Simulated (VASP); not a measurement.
VASP runs on TiB₂ (AlB2 type) share one base input (PBE GGA, plane waves, VASP's PBE PAW potentials (set 64)) and change the settings named in each case.

### INCAR
```
GGA = PE   ! PBE
NELM = 100
ISIF = 2   ! forces and stress, cell fixed
ENCUT = 520
SYSTEM = TiB2
LWAVE = .False.
EDIFF = 1E-6
LREAL = .False.   ! projection in real space or not
LMAXMIX = 4
LASPH = .True.   ! aspherical one-centre terms
SIGMA = 0.1
PREC = Accurate
ISMEAR = 1   ! Methfessel-Paxton
LCHARG = .False.
ALGO = Normal   ! blocked Davidson
```

**POSCAR**
```
TiB2
1
    1.5044090000    -2.6766680000     0.0000000000
    1.5044090000     2.6766680000     0.0000000000
    0.0000000000     0.0000000000     3.1769390000
Ti B
1 2
Direct
  0.0000000000   0.0000000000   0.0000000000
  0.3333330000   0.6666670000   0.5000000000
  0.6895350000   0.3562010000   0.5000000000
```

File KPOINTS:
```
Automatic
0
gamma
10 10 9
```

POTCAR, in this order: Ti_sv B (PBE.64 set). Program: vasp_std.

```csv
change,E(σ→0) (eV/atom),pressure (GPa)
base run,-8.1174,1.14
"LDAU = .TRUE., LDAUJ = 0 0, LDAUL = 2 -1, LDAUTYPE = 2, LDAUU = 1.0 0",-7.8454,3.14
"LDAU = .TRUE., LDAUJ = 0 0, LDAUL = 2 -1, LDAUTYPE = 2, LDAUU = 2.0 0",-7.5768,5.19
"LDAU = .TRUE., LDAUJ = 0 0, LDAUL = 2 -1, LDAUTYPE = 2, LDAUU = 3.0 0",-7.3117,7.26
"LDAU = .TRUE., LDAUJ = 0 0, LDAUL = 2 -1, LDAUTYPE = 2, LDAUU = 4.0 0",-7.0502,9.32
"LDAU = .TRUE., LDAUJ = 0 0, LDAUL = 2 -1, LDAUTYPE = 2, LDAUU = 5.0 0",-6.7923,11.48
"LDAU = .TRUE., LDAUJ = 0 0, LDAUL = 2 -1, LDAUTYPE = 2, LDAUU = 6.0 0",-6.5381,13.65
"LDAU = .TRUE., LDAUJ = 0 0, LDAUL = 2 -1, LDAUTYPE = 2, LDAUU = 8.0 0",-6.0413,18.08
"LDAU = .TRUE., LDAUJ = 0 0, LDAUL = 2 -1, LDAUTYPE = 2, LDAUU = 5.0 0, LMAXMIX = 2",-6.7923,11.45
```
 Energies of different potentials or functionals have different zeros.

Left out are runs that ran out of time, are held back, or changed the cell or the kind of run, fixed moments of cells without a moment, rows past the twelfth, gaps on odd meshes, pressures of charged cells and columns that move by less than the noise.

The compound is TiB2 in the AlB2 type structure. The cell was not relaxed at this level, it is distorted from the ideal structure.
